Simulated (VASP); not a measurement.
A convergence study with VASP on HgTe (zinc blende): one setting is varied, all else stays as given below, so the limit is that of these other settings. The cell's lengths are 1 % over those of the tabulated start and one atom is moved, so it is off equilibrium.

```
CELL_PARAMETERS angstrom
      0.00000     3.26230     3.26230
      3.26230     0.00000     3.26230
      3.26230     3.26230     0.00000
ATOMIC_POSITIONS crystal
  Hg 0.00000 0.00000 0.00000
  Te 0.24071 0.25929 0.25929
```

Calculation: PBE GGA, VASP's PBE PAW potentials (set 64) (plane waves; VASP). The tightest run used: 1000 eV cut-off, 8×8×8 Γ-centred mesh, Gaussian smearing of 0.050 eV, potentials Hg Te.

The reference is ENCUT = 1000, which took about 3 core-minutes. Costs are core time on shared hosts, one run each; read them as rough ratios.

### Question
Of the settings ENCUT = 150; ENCUT = 200; ENCUT = 250; ENCUT = 300; ENCUT = 350; ENCUT = 400; ENCUT = 450; ENCUT = 500; ENCUT = 550; ENCUT = 600; ENCUT = 650; ENCUT = 700; ENCUT = 750; ENCUT = 800; ENCUT = 850; ENCUT = 1000, which is the lowest that keeps the difference from the reference in the stress, largest component (GPa) within 0.2 from there on, and what does it cost?

### Answer
ENCUT = 400; its cost over the reference is about 1/6.
```
setting       difference in the stress, largest component (GPa)  cost over the reference
------------  -------------------------------------------------  -----------------------
ENCUT = 150                                               78.26               about 1/20
ENCUT = 200                                                8.12               about 1/20
ENCUT = 250                                                0.08               about 1/10
ENCUT = 300                                                0.28                about 1/6
ENCUT = 350                                                0.24                about 1/7
ENCUT = 400                                                0.04                about 1/6
ENCUT = 450                                                0.00                about 1/8
ENCUT = 500                                                0.03                about 1/2
ENCUT = 550                                                0.03                about 1/5
ENCUT = 600                                                0.01                about 1/3
ENCUT = 650                                                0.00     within a factor of 2
ENCUT = 700                                                0.00                about 1/2
ENCUT = 750                                                0.00                about 1/2
ENCUT = 800                                                0.00                about 1/2
ENCUT = 850                                                0.00     within a factor of 2
ENCUT = 1000                                               0.00                reference
```

Left out are rungs that failed or repeat a setting and relaxations that didn't move; long series are thinned to 24 rows.

The compound is HgTe in the zinc blende structure. The cell was not relaxed at this level, it is distorted from the ideal structure.
